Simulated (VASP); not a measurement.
A convergence study with VASP on W (space group Im-3m): a few settings are varied, all else stays as given below, so the limit is that of these other settings.

```
W
1.0
   -1.57210     1.57210     1.57210
    1.57210    -1.57210     1.57210
    1.57210     1.57210    -1.57210
W
1
Cartesian
  0.00000   0.00000   0.00000
```

Level of theory: PBE GGA, VASP's PBE PAW potentials (set 64) (plane waves; VASP). The last row used: 300 eV cut-off, 21×21×21 Γ-centred mesh shifted by (0.5, 0.5, 0.5), Fermi-Dirac smearing of 0.10 eV, potentials W_sv.

```csv
setting,E (eV/atom),pressure (GPa),irreducible k-points
3×3×3 mesh,-12.6199,17.73,4
4×4×4 mesh,-13.1384,8.68,6
5×5×5 mesh,-12.8237,14.34,10
6×6×6 mesh,-12.8898,12.36,14
7×7×7 mesh,-12.9586,12.48,20
8×8×8 mesh,-12.9210,12.29,26
9×9×9 mesh,-12.8868,12.62,35
10×10×10 mesh,-12.9306,11.48,44
11×11×11 mesh,-12.9480,11.23,56
13×13×13 mesh,-12.9206,12.07,84
14×14×14 mesh,-12.9326,12.04,100
15×15×15 mesh,-12.9331,11.99,120
17×17×17 mesh,-12.9295,12.00,165
19×19×19 mesh,-12.9275,12.06,220
21×21×21 mesh,-12.9314,11.90,286
```

Energy and pressure don't settle smoothly here: they scatter up and down from mesh to mesh, and the scatter shrinks as the mesh gets denser.

Left out are rungs that failed or repeat a setting and relaxations that didn't move; long series are thinned to 24 rows.

The structure is a typed W crystal (space group no. 229). The cell was not relaxed at this level.
